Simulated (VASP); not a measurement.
Input:

```
BaTiO3
1.0
    4.00192     0.00000     0.00000
    0.00000     4.00192     0.00000
    0.00000     0.00000     4.00192
Ba Ti O
1 1 3
Cartesian
  0.00000   0.00000   0.00000
  2.00096   2.00096   2.00096
  2.00096   0.00000   2.00096
  0.00000   2.00096   2.00096
  2.00096   2.00096   0.00000
```

These are SCAN meta-GGA, VASP's PBE PAW potentials (set 64) (plane waves; VASP) values and carry that method's errors. Numerical set-up: 520 eV cut-off, 6×6×6 Γ-centred mesh, tetrahedra with Blöchl corrections, potentials Ba_sv Ti_sv O.

Unless said otherwise, spin-orbit coupling is left out, though it shifts the bands of the heavy elements here.

Question: Tabulate the total density of states (states/eV per cell) against energy (eV; zero at the valence-band maximum or, without a gap, the Fermi level).

Answer: 
```
E (eV) | DOS (states/eV)
    -9.92 | ############################## 9.70
    -9.56 |  0.00
    -9.08 |  0.00
    -8.72 |  0.00
    -8.36 |  0.00
    -7.88 |  0.00
    -7.52 |  0.00
    -7.16 |  0.00
    -6.80 |  0.00
    -6.32 |  0.00
    -5.96 |  0.00
    -5.60 |  0.00
    -5.12 |  0.00
    -4.76 |  0.00
    -4.40 | ## 0.67
    -3.92 | ######### 3.07
    -3.56 | ################ 5.22
    -3.20 | ######### 2.95
    -2.72 | ######################### 8.08
    -2.36 | ################ 5.16
    -2.00 | ########## 3.21
    -1.64 | ############ 3.98
    -1.16 | ########## 3.26
    -0.80 | ######################## 7.66
    -0.44 | ############ 3.95
     0.04 |  0.13
     0.40 |  0.00
     0.76 |  0.00
     1.24 |  0.00
     1.60 |  0.00
     1.96 |  0.00
     2.44 | ## 0.73
     2.80 | ###### 1.92
     3.16 | ###### 2.04
     3.52 | ########### 3.53
     4.00 | ############## 4.43
     4.36 | ###### 1.95
     4.72 | ### 1.03
     5.20 | #### 1.27
     5.56 | ### 0.87
```
Within 2 eV below the valence-band maximum the largest weight inside VASP's projection spheres is O p.

The compound is BaTiO3 in the cubic perovskite structure, the ideal cubic form; the compound distorts at low or room temperature. It was relaxed first.
